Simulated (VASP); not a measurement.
# CdBr2 (Fm-3m) in VASP: notebook, part 2 of 2

VASP 6.6.1. Earlier steps stand in the parts before.

## 4. Single point, PBE (26.98 Å³/atom)

This run uses another cell than the first one, of 26.98 Å³/atom.

INCAR

```
SYSTEM = CdBr2
PREC = Accurate ; ENCUT = 500
EDIFF = 1E-6 ; ISMEAR = 0
SIGMA = 0.01 ; LREAL = .FALSE.
LASPH = .TRUE. ; NELM = 120
ALGO = Normal ; ISIF = 2
LWAVE = .FALSE. ; LCHARG = .FALSE.
GGA = PE ; NBANDS = 20
GGA_COMPAT = .FALSE.
```

KPOINTS

```
regular mesh
0
G
  6 6 6
  0 0 0
```

POSCAR

```
CdBr2
1.0
    0.0000000000      3.4332557398      3.4332557398
    3.4332557398      0.0000000000      3.4332557398
    3.4332557398      3.4332557398      0.0000000000
Cd Br
1 2
Direct
    0.0000000000      0.0000000000      0.0000000000
    0.2500000000      0.2500000000      0.2500000000
    0.7500000000      0.7500000000      0.7500000000
```

Potentials or basis: VASP PAW PBE potentials, release 64 (Cd, Br).

Started as:

```console
$ cat potpaw_PBE.64/Cd/POTCAR potpaw_PBE.64/Br/POTCAR > POTCAR
$ mpirun -np 1 vasp_std > vasp.out
```

OUTCAR:

```text
SYSTEM = CdBr2
   PREC = Accurate
   ENCUT = 500
   EDIFF = 1E-6
   ISMEAR = 0
   LREAL = .FALSE.
   LASPH = .TRUE.
   NELM = 120
   ISIF = 2
   GGA = PE

 ion  position               nearest neighbor table
   1  0.000  0.000  0.000-   3 2.97   3 2.97   3 2.97   2 2.97   3 2.97   2 2.97   2 2.97   2 2.97

   2  0.250  0.250  0.250-   1 2.97   1 2.97   1 2.97   1 2.97
   3  0.750  0.750  0.750-   1 2.97   1 2.97   1 2.97   1 2.97

  LATTYP: Found a face centered cubic cell.
 ALAT       =     6.8665114796

  Lattice vectors:

 A1 = (   0.0000000000,   3.4332557398,   3.4332557398)
 A2 = (   3.4332557398,   0.0000000000,   3.4332557398)
 A3 = (   3.4332557398,   3.4332557398,   0.0000000000)

Analysis of symmetry for initial positions (statically):
=====================================================================
 Subroutine PRICEL returns:
 Original cell was already a primitive cell.

 Routine SETGRP: Setting up the symmetry group for a
 face centered cubic supercell.

 Subroutine GETGRP returns: Found 48 space group operations
 (whereof 48 operations were pure point group operations)
 out of a pool of 48 trial point group operations.

The static configuration has the point symmetry O_h .

Analysis of symmetry for dynamics (positions and initial velocities):
=====================================================================
 Subroutine PRICEL returns:
 Original cell was already a primitive cell.

 Routine SETGRP: Setting up the symmetry group for a
 face centered cubic supercell.

 Subroutine GETGRP returns: Found 48 space group operations
 (whereof 48 operations were pure point group operations)
 out of a pool of 48 trial point group operations.

The dynamic configuration has the point symmetry O_h .

 Subroutine INISYM returns: Found 48 space group operations
 (whereof 48 operations are pure point group operations),
 and found     1 'primitive' translations

----------------------------------------------------------------------------------------

                                     Primitive cell

  volume of cell :      80.9373

  direct lattice vectors                    reciprocal lattice vectors
     0.000000000  3.433255740  3.433255740    -0.145634359  0.145634359  0.145634359
     3.433255740  0.000000000  3.433255740     0.145634359 -0.145634359  0.145634359
     3.433255740  3.433255740  0.000000000     0.145634359  0.145634359 -0.145634359

  length of vectors
     4.855356830  4.855356830  4.855356830     0.252246110  0.252246110  0.252246110

  position of ions in fractional coordinates (direct lattice)
     0.000000000  0.000000000  0.000000000
     0.250000000  0.250000000  0.250000000
     0.750000000  0.750000000  0.750000000

  ion indices of the primitive-cell ions
   primitive index   ion index
                 1           1
                 2           2
                 3           3

----------------------------------------------------------------------------------------

 KPOINTS: regular mesh

Automatic generation of k-mesh.
 Grid dimensions read from file:
 generate k-points for:    6    6    6

 Generating k-lattice:

  Cartesian coordinates                     Fractional coordinates (reciprocal lattice)
    -0.024272393  0.024272393  0.024272393     0.166666667  0.000000000  0.000000000
     0.024272393 -0.024272393  0.024272393     0.000000000  0.166666667  0.000000000
     0.024272393  0.024272393 -0.024272393     0.000000000  0.000000000  0.166666667

  Length of vectors
     0.042041018  0.042041018  0.042041018

  Shift w.r.t. Gamma in fractional coordinates (k-lattice)
     0.000000000  0.000000000  0.000000000

 Subroutine IBZKPT returns following result:
 ===========================================

 Found     16 irreducible k-points:

 Following reciprocal coordinates:
            Coordinates               Weight
  0.000000  0.000000  0.000000      1.000000
  0.166667  0.000000  0.000000      8.000000
  0.333333  0.000000  0.000000      8.000000
  0.500000  0.000000  0.000000      4.000000
  0.166667  0.166667  0.000000      6.000000
  0.333333  0.166667  0.000000     24.000000
[... 8 lines left out ...]
 -0.333333  0.333333  0.166667     24.000000
 -0.333333  0.500000  0.166667     12.000000
   k-points           NKPTS =     16   k-points in BZ     NKDIM =     16   number of bands    NBANDS=     20
   number of dos      NEDOS =    301   number of ions     NIONS =      3
   total plane-waves  NPLWV =  46656
   dimension x,y,z NGX =    36 NGY =   36 NGZ =   36
   dimension x,y,z NGXF=    72 NGYF=   72 NGZF=   72
   ions per type =               1   2
   NGX,Y,Z   is equivalent  to a cutoff of  12.33, 12.33, 12.33 a.u.
   NGXF,Y,Z  is equivalent  to a cutoff of  24.65, 24.65, 24.65 a.u.
 SYSTEM =  CdBr2
   PREC   = accura    normal or accurate (medium, high low for compatibility)
   ISTART =      0    job   : 0-new  1-cont  2-samecut
   ICHARG =      2    charge: 1-file 2-atom 10-const
   ISPIN  =      1    spin polarized calculation?
   LNONCOLLINEAR =      F non collinear calculations
   LSORBIT =      F    spin-orbit coupling
   LASPH  =      T    aspherical Exc in radial PAW
   ENCUT  =  500.0 eV  36.75 Ry    6.06 a.u.   8.85  8.85  8.85*2*pi/ulx,y,z
   NELM   =    120;   NELMIN=  2; NELMDL= -5     # of ELM steps
   EDIFF  = 0.1E-05   stopping-criterion for ELM
   LREAL  =      F    real-space projection
   EDIFFG = 0.1E-04   stopping-criterion for IOM
   NSW    =      0    number of steps for IOM
   IBRION =     -1    ionic relax: 0-MD 1-quasi-New 2-CG
   NFREE  =      0    steps in history (QN), initial steepest desc. (CG)
   ISIF   =      2    stress and relaxation
   ISYM   =      2    0-nonsym 1-usesym 2-fastsym
   POTIM  = 0.5000    time-step for ionic-motion
   TEBEG  =    0.0;   TEEND  =   0.0 temperature during run
   PSTRESS=    0.0 pullay stress
   NELECT =      26.0000    total number of electrons
   NUPDOWN=      -1.0000    fix difference up-down
   EMIN   =  10.00;   EMAX   =-10.00  energy-range for DOS
   EFERMI =   0.00;   METHOD = LEGACY
   ISMEAR =     0;   SIGMA  =   0.01  broadening in eV -4-tet -1-fermi 0-gaus
   EFERMI_NEDOS =   21; number of points for ismear=-14 and -15
   IALGO  =     38    algorithm
   IMIX   =      4    mixing-type and parameters
     AMIX     =   0.40;   BMIX     =  1.00
     AMIX_MAG =   1.60;   BMIX_MAG =  1.00
  volume/ion in A,a.u.               =      26.98       182.06
  Fermi-wavevector in a.u.,A,eV,Ry     =   1.121200  2.118761 17.103743  1.257090
  Thomas-Fermi vector in A             =   2.257852
   LORBIT       =      0    0 simple, 1 ext, 2 COOP (PROOUT), +10 PAW based schemes
   GGA     = PE    functional components
   LHFCALC =     F    Hartree Fock is set to
   AEXX    =    0.0000 exact exchange contribution
   IVDW    =     0    specifies the selected vdW correction
   LEPSILON=     F    determine dielectric tensor
   LRPA    =     F    only Hartree local field effects (RPA)
 non-spin polarized calculation
 Gauss-broadening in eV      SIGMA  =   0.01
  energy-cutoff  :      500.00
  volume of cell :       80.94
 maximum number of plane-waves:      2085
   NGX = 17   NGY = 17   NGZ = 17

 number of electron      26.0000002 magnetization

 Free energy of the ion-electron system (eV)
  ---------------------------------------------------
  ext. energy  EPLUGINS =         0.00000000
  ---------------------------------------------------
  free energy    TOTEN  =        -5.72345194 eV

  energy without entropy =       -5.72345194  energy(sigma->0) =       -5.72345194

 E-fermi :   1.3149     XC(G=0):  -9.0840

 val. band max:        1.1940806843   @ k =   0.5000   0.5000   0.0000
 cond. band min:       1.5739919475   @ k =   0.0000   0.0000   0.0000
 fundamental gap:      0.3799112632
 Fermi energy:         1.3148622521

 k-point     1 :       0.0000    0.0000    0.0000
  band No.  band energies     occupation
      1     -13.4959      2.00000
      2     -12.0068      2.00000
      3      -6.7226      2.00000
      4      -6.7226      2.00000
      5      -6.7226      2.00000
      6      -6.4843      2.00000
[... 12 lines left out ...]
     19       9.2498      0.00000
     20       9.7198      0.00000
[... 323 lines left out ...]
 k-point    16 :      -0.3333    0.5000    0.1667
  band No.  band energies     occupation
      1     -12.8217      2.00000
      2     -12.6223      2.00000
      3      -6.5634      2.00000
      4      -6.5397      2.00000
      5      -6.5181      2.00000
      6      -6.4757      2.00000
[... 12 lines left out ...]
     19      11.2334      0.00000
     20      11.6624      0.00000

------------------------ aborting loop because EDIFF is reached ----------------------------------------

  FORCE on cell =-STRESS in cart. coord.  units (eV):
  Direction    XX          YY          ZZ          XY          YZ          ZX
  --------------------------------------------------------------------------------------
  -------------------------------------------------------------------------------------
  Total        1.5009581      1.5009581      1.5009581      0.0000000     -0.0000000      0.0000000
  in kB       29.7119174     29.7119174     29.7119174      0.0000000     -0.0000000      0.0000000
  external PRESSURE =      29.7119174 kB  Pullay stress =       0.0000000 kB

 VOLUME and BASIS-vectors are now :
 -----------------------------------------------------------------------------
  energy-cutoff  :      500.00
  volume of cell :       80.94
      direct lattice vectors                 reciprocal lattice vectors
     0.000000000  3.433255740  3.433255740    -0.145634359  0.145634359  0.145634359
     3.433255740  0.000000000  3.433255740     0.145634359 -0.145634359  0.145634359
     3.433255740  3.433255740  0.000000000     0.145634359  0.145634359 -0.145634359

 POSITION                                       TOTAL-FORCE (eV/Angst)
 -----------------------------------------------------------------------------------
      0.00000      0.00000      0.00000        -0.000000      0.000000     -0.000000
      1.71663      1.71663      1.71663         0.000000      0.000000      0.000000
      5.14988      5.14988      5.14988        -0.000000     -0.000000     -0.000000
 -----------------------------------------------------------------------------------
    total drift:                               -0.000000      0.000000      0.000000

  FREE ENERGIE OF THE ION-ELECTRON SYSTEM (eV)
  ---------------------------------------------------
  free  energy   TOTEN  =        -5.7234519443 eV

  energy  without entropy=       -5.7234519443  energy(sigma->0) =       -5.72345194
```

OSZICAR:

```text
N       E                     dE             d eps       ncg     rms          rms(c)
DAV:   1     0.170293737723E+03    0.17029E+03   -0.12359E+04   648   0.113E+03
DAV:   2     0.452970317130E+01   -0.16576E+03   -0.15915E+03   744   0.263E+02
DAV:   3    -0.631094776007E+01   -0.10841E+02   -0.10790E+02   744   0.678E+01
DAV:   4    -0.640198612100E+01   -0.91038E-01   -0.91005E-01   720   0.636E+00
DAV:   5    -0.640260728103E+01   -0.62116E-03   -0.62114E-03   776   0.511E-01    0.671E+00
DAV:   6    -0.578988160585E+01    0.61273E+00   -0.90046E-01   700   0.102E+01    0.519E+00
DAV:   7    -0.572460610622E+01    0.65275E-01   -0.32783E-01   688   0.366E+00    0.240E+00
DAV:   8    -0.572372501087E+01    0.88110E-03   -0.37508E-02   716   0.207E+00    0.416E-01
DAV:   9    -0.572350751071E+01    0.21750E-03   -0.55112E-03   688   0.811E-01    0.142E-01
DAV:  10    -0.572343258924E+01    0.74921E-04   -0.66120E-04   712   0.270E-01    0.434E-02
DAV:  11    -0.572346116698E+01   -0.28578E-04   -0.18896E-04   700   0.127E-01    0.274E-02
DAV:  12    -0.572345190226E+01    0.92647E-05   -0.41199E-05   696   0.589E-02    0.800E-03
DAV:  13    -0.572345194435E+01   -0.42083E-07   -0.23506E-06   696   0.114E-02
   1 F= -.57234519E+01 E0= -.57234519E+01  d E =-.346208E-67
```

stdout:

```text
POSCAR found type information on POSCAR CdBr
 POSCAR found :  2 types and       3 ions
 scaLAPACK will be used
 LDA part: xc-table for (Slater+PW92), standard interpolation
 POSCAR, INCAR and KPOINTS ok, starting setup
 FFT: planning ... GRIDC
 FFT: planning ... GRID_SOFT
 FFT: planning ... GRID
 WAVECAR not read
 entering main loop
```

It took 22 s on 1 thread of Intel Xeon 8481C, shared host; peak memory 0.21 GiB.

What came out:

```yaml
Free_energy: -5.7235 eV
Pressure: 3.0 GPa
Band_gap_on_the_k_mesh: 0.38 eV (least direct gap 1.36 eV)
```

Caveat: the structure was generated, so it needn't be the stable form of CdBr2; semilocal functionals underestimate gaps, and a narrow one can read as zero. A k mesh can miss the band edges.

## 5. The runs side by side

```csv
level,cell,cutoff (eV),gap on the mesh (eV),pressure (GPa)
r2SCAN,"a = 5.004 Å, angles 60.0°, 3 atoms",550,0.74,-2.2
PBE,"a = 5.006 Å, angles 60.0°, 3 atoms",500,0.17,-1.0
PBE,"a = 4.855 Å, angles 60.0°, 3 atoms",500,0.38,3.0
```

Alike in all rows: task single point; potentials or basis VASP PAW PBE potentials, release 64 (Cd, Br); no spin polarisation; k mesh 6 × 6 × 6; smearing gaussian 0.01 eV.

Caveats: the structure was generated, so it needn't be the stable form of CdBr2; semilocal functionals underestimate gaps, and a narrow one can read as zero; the PAW data sets were made with another functional, which shifts forces and pressure a little (at least some runs).

Absolute energies hang on the potentials; compare differences alone.
